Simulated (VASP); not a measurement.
Given:

```
CELL_PARAMETERS angstrom
      1.72065    -2.98025     0.00000
      1.72065     2.98025     0.00000
      0.00000     0.00000     6.20703
ATOMIC_POSITIONS crystal
  Ti 0.00000 0.00000 0.00000
  S  0.33333 0.66667 0.23177
  S  0.66667 0.33333 0.76823
```

These are PBE GGA, VASP's PBE PAW potentials (set 64) (plane waves; VASP) values and carry that method's errors. Settings: 480 eV cut-off, 10×10×6 Γ-centred mesh, first-order Methfessel-Paxton smearing of 0.10 eV, potentials Ti_sv S.

Without a dispersion term in the relaxation, distances and binding between the weakly bound layers, chains or molecules are unreliable, and so is what depends on them.

**Question.** Give the stress tensor in GPa (positive for a compressed cell).

**Answer.** 
```
-2.42   0.00   0.00
 0.00  -2.42   0.00
 0.00   0.00  -2.37
```
The pressure is its mean diagonal, -2.41 GPa.

The compound is TiS2 in the 1T layered structure. This cell was strained or had an atom moved on purpose.
